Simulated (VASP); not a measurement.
Level of theory: PBE GGA, VASP's PBE PAW potentials (set 64) (plane waves; VASP 6.6.1).

The input files of a VASP run:

**KPOINTS**
```
Automatic
0
G
  14 14 4
0 0 0
```

**INCAR**
```
# general
SYSTEM    =  C
PREC      =  Accurate
ENCUT     =  520
LREAL     =  .False.   # projection in real space or not
LASPH     =  .True.   # aspherical one-centre terms

# electronic loop
EDIFF     =  1E-8
NELM      =  100   # most electronic steps
ALGO      =  Normal   # blocked Davidson

# smearing
ISMEAR    =  0   # Gaussian
SIGMA     =  0.01   # width (eV)

# functional
GGA       =  PE

# ions
IBRION    =  8   # DFPT with symmetry
NSW       =  1   # most ionic steps

# output
LWAVE     =  .False.
LCHARG    =  .False.

# other
LEPSILON  =  .True.
```

### POSCAR
```
C
1
    1.2336704858    -2.1367794640     0.0000000000
    1.2336704858     2.1367794640     0.0000000000
    0.0000000000    -0.0000000000     7.9271401807
C
4
Direct
  1.0000000000   0.0000000000   0.2500000000
  0.0000000000   1.0000000000   0.7500000000
  0.3333330000   0.6666670000   0.2500000000
  0.6666670000   0.3333330000   0.7500000000
```

POTCAR, in this order: C (PBE.64 set). Program: vasp_std.

The resulting files:

File OSZICAR:
```
...
RMM:   8    -0.118776599083E+00    0.64184E-05   -0.11264E-04 14288   0.103E-03    0.500E-05
RMM:   9    -0.118775585911E+00    0.10132E-05   -0.13672E-04 15594   0.621E-04    0.162E-05
RMM:  10    -0.118775134069E+00    0.45184E-06   -0.13738E-04 16517   0.539E-04    0.517E-06
RMM:  11    -0.118774841581E+00    0.29249E-06   -0.12942E-04 17489   0.525E-04    0.264E-06
RMM:  12    -0.118774966363E+00   -0.12478E-06   -0.13481E-04 17590   0.521E-04    0.140E-06
RMM:  13    -0.118774680650E+00    0.28571E-06   -0.12936E-04 17435   0.520E-04    0.559E-07
RMM:  14    -0.118774933953E+00   -0.25330E-06   -0.13362E-04 16902   0.520E-04    0.701E-07
RMM:  15    -0.118774636691E+00    0.29726E-06   -0.12913E-04 16916   0.519E-04    0.432E-07
RMM:  16    -0.118774988767E+00   -0.35208E-06   -0.13386E-04 17052   0.519E-04    0.628E-07
RMM:  17    -0.118774638528E+00    0.35024E-06   -0.12914E-04 17159   0.519E-04    0.435E-07
RMM:  18    -0.118775008543E+00   -0.37002E-06   -0.13372E-04 17151   0.518E-04    0.517E-07
RMM:  19    -0.118774663694E+00    0.34485E-06   -0.12935E-04 17230   0.518E-04    0.362E-07
RMM:  20    -0.118775031074E+00   -0.36738E-06   -0.13368E-04 17342   0.518E-04    0.497E-07
RMM:  21    -0.118774683635E+00    0.34744E-06   -0.12969E-04 17402   0.518E-04    0.321E-07
RMM:  22    -0.118775003833E+00   -0.32020E-06   -0.13327E-04 17468   0.518E-04    0.478E-07
RMM:  23    -0.118774668891E+00    0.33494E-06   -0.12944E-04 17531   0.518E-04    0.288E-07
RMM:  24    -0.118774994794E+00   -0.32590E-06   -0.13300E-04 17570   0.518E-04    0.477E-07
RMM:  25    -0.118774680035E+00    0.31476E-06   -0.12945E-04 17614   0.518E-04    0.250E-07
RMM:  26    -0.118774989501E+00   -0.30947E-06   -0.13277E-04 17658   0.518E-04    0.458E-07
RMM:  27    -0.118774687539E+00    0.30196E-06   -0.12953E-04 17707   0.518E-04    0.241E-07
RMM:  28    -0.118774982629E+00   -0.29509E-06   -0.13263E-04 17743   0.518E-04    0.446E-07
RMM:  29    -0.118774682432E+00    0.30020E-06   -0.12941E-04 17751   0.518E-04    0.225E-07
RMM:  30    -0.118774986823E+00   -0.30439E-06   -0.13266E-04 17765   0.518E-04    0.443E-07
RMM:  31    -0.118774694173E+00    0.29265E-06   -0.12939E-04 17793   0.518E-04    0.230E-07
RMM:  32    -0.118774992055E+00   -0.29788E-06   -0.13269E-04 17792   0.518E-04    0.432E-07
RMM:  33    -0.118774699057E+00    0.29300E-06   -0.12935E-04 17813   0.518E-04    0.237E-07
RMM:  34    -0.118774984261E+00   -0.28520E-06   -0.13266E-04 17828   0.518E-04    0.425E-07
RMM:  35    -0.118774688408E+00    0.29585E-06   -0.12933E-04 17849   0.518E-04    0.225E-07
RMM:  36    -0.118774994769E+00   -0.30636E-06   -0.13278E-04 17863   0.517E-04    0.425E-07
RMM:  37    -0.118774693787E+00    0.30098E-06   -0.12919E-04 17882   0.518E-04    0.236E-07
RMM:  38    -0.118775003479E+00   -0.30969E-06   -0.13289E-04 17887   0.517E-04    0.415E-07
RMM:  39    -0.118774696042E+00    0.30744E-06   -0.12915E-04 17899   0.518E-04    0.244E-07
RMM:  40    -0.118775004837E+00   -0.30880E-06   -0.13289E-04 17907   0.517E-04    0.412E-07
RMM:  41    -0.118774689157E+00    0.31568E-06   -0.12901E-04 17915   0.518E-04    0.241E-07
RMM:  42    -0.118775004225E+00   -0.31507E-06   -0.13285E-04 17926   0.517E-04    0.411E-07
RMM:  43    -0.118774698105E+00    0.30612E-06   -0.12898E-04 17940   0.518E-04    0.249E-07
RMM:  44    -0.118775011125E+00   -0.31302E-06   -0.13290E-04 17935   0.517E-04    0.405E-07
RMM:  45    -0.118774667517E+00    0.34361E-06   -0.12867E-04 17955   0.518E-04    0.246E-07
RMM:  46    -0.118775003634E+00   -0.33612E-06   -0.13294E-04 17955   0.517E-04    0.404E-07
RMM:  47    -0.118774661607E+00    0.34203E-06   -0.12861E-04 17969   0.518E-04    0.242E-07
RMM:  48    -0.118775009599E+00   -0.34799E-06   -0.13305E-04 17972   0.517E-04    0.400E-07
RMM:  49    -0.118774656182E+00    0.35342E-06   -0.12856E-04 17983   0.518E-04    0.248E-07
RMM:  50    -0.118775017062E+00   -0.36088E-06   -0.13317E-04 17991   0.517E-04    0.396E-07
RMM:  51    -0.118774644292E+00    0.37277E-06   -0.12849E-04 18005   0.518E-04    0.252E-07
RMM:  52    -0.118775019047E+00   -0.37475E-06   -0.13312E-04 17999   0.517E-04    0.398E-07
RMM:  53    -0.118774631975E+00    0.38707E-06   -0.12834E-04 18009   0.518E-04    0.246E-07
RMM:  54    -0.118775021926E+00   -0.38995E-06   -0.13311E-04 18012   0.517E-04    0.391E-07
RMM:  55    -0.118774623633E+00    0.39829E-06   -0.12830E-04 18023   0.518E-04    0.248E-07
RMM:  56    -0.118775027506E+00   -0.40387E-06   -0.13318E-04 18028   0.517E-04    0.390E-07
RMM:  57    -0.118774613309E+00    0.41420E-06   -0.12822E-04 18030   0.518E-04    0.246E-07
RMM:  58    -0.118775029880E+00   -0.41657E-06   -0.13319E-04 18035   0.517E-04    0.386E-07
RMM:  59    -0.118774607574E+00    0.42231E-06   -0.12814E-04 18054   0.518E-04    0.233E-07
RMM:  60    -0.118775035637E+00   -0.42806E-06   -0.13322E-04 18058   0.517E-04    0.367E-07
RMM:  61    -0.118774603739E+00    0.43190E-06   -0.12815E-04 18059   0.518E-04    0.214E-07
RMM:  62    -0.118775040969E+00   -0.43723E-06   -0.13326E-04 18076   0.517E-04    0.346E-07
RMM:  63    -0.118774600529E+00    0.44044E-06   -0.12814E-04 18059   0.518E-04    0.209E-07
RMM:  64    -0.118775044309E+00   -0.44378E-06   -0.13323E-04 18063   0.517E-04    0.349E-07
RMM:  65    -0.118774599250E+00    0.44506E-06   -0.12810E-04 18066   0.518E-04    0.205E-07
RMM:  66    -0.118775048909E+00   -0.44966E-06   -0.13321E-04 18073   0.517E-04    0.343E-07
RMM:  67    -0.118774598101E+00    0.45081E-06   -0.12809E-04 18095   0.518E-04    0.208E-07
RMM:  68    -0.118775046008E+00   -0.44791E-06   -0.13320E-04 18101   0.517E-04    0.334E-07
RMM:  69    -0.118774597491E+00    0.44852E-06   -0.12812E-04 18077   0.518E-04    0.222E-07
RMM:  70    -0.118775046366E+00   -0.44888E-06   -0.13319E-04 18075   0.517E-04    0.330E-07
RMM:  71    -0.118774598924E+00    0.44744E-06   -0.12808E-04 18081   0.518E-04    0.218E-07
RMM:  72    -0.118775047413E+00   -0.44849E-06   -0.13314E-04 18085   0.517E-04    0.312E-07
RMM:  73    -0.118774600276E+00    0.44714E-06   -0.12808E-04 18081   0.518E-04    0.210E-07
RMM:  74    -0.118775045442E+00   -0.44517E-06   -0.13313E-04 18094   0.517E-04    0.286E-07
RMM:  75    -0.118774600777E+00    0.44467E-06   -0.12813E-04 18096   0.518E-04    0.212E-07
RMM:  76    -0.118775046237E+00   -0.44546E-06   -0.13315E-04 18097   0.517E-04    0.283E-07
RMM:  77    -0.118774601806E+00    0.44443E-06   -0.12811E-04 18098   0.518E-04    0.220E-07
RMM:  78    -0.118775048922E+00   -0.44712E-06   -0.13309E-04 18105   0.517E-04    0.275E-07
RMM:  79    -0.118774603358E+00    0.44556E-06   -0.12811E-04 18101   0.518E-04    0.228E-07
RMM:  80    -0.118775046118E+00   -0.44276E-06   -0.13305E-04 18105   0.517E-04    0.273E-07
RMM:  81    -0.118774605212E+00    0.44091E-06   -0.12818E-04 18108   0.518E-04    0.233E-07
 Linear response progress:
  Degree of freedom:   4/  4
       N       E                     dE             d eps       ncg     rms          rms(c)
RMM:   1    -0.140740739492E+00   -0.14074E+00    0.60755E-02  3746   0.240E+00
RMM:   2    -0.141234040287E+00   -0.49330E-03   -0.22624E-03  3411   0.352E-01    0.185E-01
RMM:   3    -0.141055833482E+00    0.17821E-03   -0.64797E-04  3052   0.181E-01    0.961E-02
RMM:   4    -0.141275911537E+00   -0.22008E-03   -0.34433E-04  3343   0.131E-01    0.208E-02
RMM:   5    -0.141097746294E+00    0.17817E-03   -0.26685E-05  3677   0.340E-02    0.308E-03
RMM:   6    -0.141106842726E+00   -0.90964E-05   -0.30796E-06  3728   0.725E-03    0.125E-03
RMM:   7    -0.141089286701E+00    0.17556E-04   -0.14117E-06  3371   0.293E-03    0.216E-04
RMM:   8    -0.141090427187E+00   -0.11405E-05   -0.46636E-07  3861   0.102E-03    0.969E-05
RMM:   9    -0.141090466218E+00   -0.39031E-07   -0.23619E-07  3876   0.449E-04    0.389E-05
RMM:  10    -0.141090864722E+00   -0.39850E-06   -0.12202E-07  3928   0.327E-04    0.499E-06
RMM:  11    -0.141090837948E+00    0.26774E-07   -0.10711E-07  4142   0.258E-04    0.247E-06
RMM:  12    -0.141090843210E+00   -0.52615E-08   -0.82654E-08  4178   0.249E-04    0.500E-07
 Linear response finished
```

OUTCAR:
```
------------------------ aborting loop because EDIFF is reached ----------------------------------------

 HEAD OF MICROSCOPIC STATIC DIELECTRIC TENSOR (INDEPENDENT PARTICLE, excluding Hartree and local field effects)
 ------------------------------------------------------
          18.395791     0.000000     0.000000
          -0.000000    18.395782     0.000000
           0.000000     0.000000     2.658174
 ------------------------------------------------------

 MACROSCOPIC STATIC DIELECTRIC TENSOR (including local field effects in DFT)
 ------------------------------------------------------
          18.370070     0.000000    -0.000000
           0.000000    18.370062    -0.000000
           0.000000     0.000000     2.219559
 ------------------------------------------------------

 PIEZOELECTRIC TENSOR (including local field effects)  for field in x, y, z        (e  Angst)
          XX          YY          ZZ          XY          YZ          ZX
  --------------------------------------------------------------------------------
  x     0.00000     0.00000     0.00000     0.00000     0.00000     0.00000
  y     0.00000     0.00000     0.00000     0.00000     0.00000     0.00000
  z     0.00000     0.00000     0.00000     0.00000     0.00000     0.00000

 PIEZOELECTRIC TENSOR (including local field effects)  for field in x, y, z        (C/m^2)
          XX          YY          ZZ          XY          YZ          ZX
  --------------------------------------------------------------------------------
  x     0.00000     0.00000     0.00000     0.00000     0.00000     0.00000
  y     0.00000     0.00000     0.00000     0.00000     0.00000     0.00000
  z     0.00000     0.00000     0.00000     0.00000     0.00000     0.00000

 BORN EFFECTIVE CHARGES (including local field effects) (in |e|, cummulative output)
 ---------------------------------------------------------------------------------
 ion    1
    1     0.04405    -0.00000     0.00000
    2     0.00000     0.04405     0.00000
    3    -0.00000     0.00000     0.00997
 ion    2
    1     0.04405    -0.00000     0.00000
    2     0.00000     0.04405     0.00000
    3    -0.00000     0.00000     0.00997
 ion    3
    1    -0.04405     0.00000     0.00000
    2     0.00000    -0.04405     0.00000
    3     0.00000     0.00000    -0.00997
 ion    4
    1    -0.04405     0.00000     0.00000
    2     0.00000    -0.04405     0.00000
    3     0.00000     0.00000    -0.00997

   1 f  =   47.043752 THz   295.584609 2PiTHz 1569.210645 cm-1   194.557236 meV
             X         Y         Z           dx          dy          dz
      0.000000  0.000000  1.981785    -0.500004    0.000000   -0.000000
      0.000000  0.000000  5.945355    -0.500004    0.000000   -0.000000
      1.233670  0.712261  1.981785     0.499996   -0.000000   -0.000000
      1.233670 -0.712261  5.945355     0.499996   -0.000000   -0.000000

   2 f  =   47.043741 THz   295.584540 2PiTHz 1569.210280 cm-1   194.557191 meV
             X         Y         Z           dx          dy          dz
      0.000000  0.000000  1.981785     0.000000    0.500004    0.000000
      0.000000  0.000000  5.945355     0.000000    0.500004   -0.000000
      1.233670  0.712261  1.981785    -0.000000   -0.499996   -0.000000
      1.233670 -0.712261  5.945355    -0.000000   -0.499996    0.000000

   3 f  =   46.983601 THz   295.206670 2PiTHz 1567.204229 cm-1   194.308473 meV
             X         Y         Z           dx          dy          dz
      0.000000  0.000000  1.981785    -0.500074    0.000000    0.000000
      0.000000  0.000000  5.945355     0.500074   -0.000000   -0.000000
      1.233670  0.712261  1.981785     0.499926   -0.000000   -0.000000
      1.233670 -0.712261  5.945355    -0.499926    0.000000   -0.000000

   4 f  =   46.983590 THz   295.206602 2PiTHz 1567.203865 cm-1   194.308427 meV
             X         Y         Z           dx          dy          dz
      0.000000  0.000000  1.981785    -0.000000   -0.500074    0.000000
      0.000000  0.000000  5.945355     0.000000    0.500074   -0.000000
      1.233670  0.712261  1.981785     0.000000    0.499926    0.000000
      1.233670 -0.712261  5.945355    -0.000000   -0.499926   -0.000000

   5 f  =   26.097605 THz   163.976088 2PiTHz  870.522398 cm-1   107.930973 meV
             X         Y         Z           dx          dy          dz
      0.000000  0.000000  1.981785     0.000000    0.000000   -0.500001
      0.000000  0.000000  5.945355     0.000000   -0.000000   -0.500001
      1.233670  0.712261  1.981785     0.000000   -0.000000    0.499999
      1.233670 -0.712261  5.945355     0.000000   -0.000000    0.499999

   6 f  =   26.082961 THz   163.884079 2PiTHz  870.033937 cm-1   107.870412 meV
             X         Y         Z           dx          dy          dz
      0.000000  0.000000  1.981785     0.000000   -0.000000   -0.499846
      0.000000  0.000000  5.945355     0.000000    0.000000    0.499846
      1.233670  0.712261  1.981785     0.000000    0.000000    0.500154
      1.233670 -0.712261  5.945355     0.000000    0.000000   -0.500154

   7 f  =    1.380204 THz     8.672080 2PiTHz   46.038663 cm-1     5.708064 meV
             X         Y         Z           dx          dy          dz
      0.000000  0.000000  1.981785     0.000000    0.000000   -0.500154
      0.000000  0.000000  5.945355     0.000000    0.000000    0.500154
      1.233670  0.712261  1.981785     0.000000    0.000000   -0.499846
      1.233670 -0.712261  5.945355     0.000000    0.000000    0.499846

   8 f/i=    0.000062 THz     0.000390 2PiTHz    0.002070 cm-1     0.000257 meV
             X         Y         Z           dx          dy          dz
      0.000000  0.000000  1.981785    -0.000000    0.000000    0.499999
      0.000000  0.000000  5.945355    -0.000000    0.000000    0.499999
      1.233670  0.712261  1.981785    -0.000000    0.000000    0.500001
      1.233670 -0.712261  5.945355    -0.000000    0.000000    0.500001

   9 f/i=    0.000358 THz     0.002251 2PiTHz    0.011952 cm-1     0.001482 meV
             X         Y         Z           dx          dy          dz
      0.000000  0.000000  1.981785     0.275493   -0.417252    0.000000
      0.000000  0.000000  5.945355     0.275493   -0.417252    0.000000
      1.233670  0.712261  1.981785     0.275498   -0.417259    0.000000
...
```
(Selected blocks of OUTCAR.)

Graphite is a semimetal, but the 14 × 14 × 4 mesh misses the K point, near which the bands meet, so the run sees a false gap of about 1.08 eV. The finite in-plane dielectric constant of about 18.4 is an artefact of this mesh, not a property of graphite. Without a dispersion term in the relaxation, distances and binding between the weakly bound layers, chains or molecules are unreliable, and so is what depends on them.

The compound is C in the graphite structure. It was relaxed first, which changed the volume by +19 %.
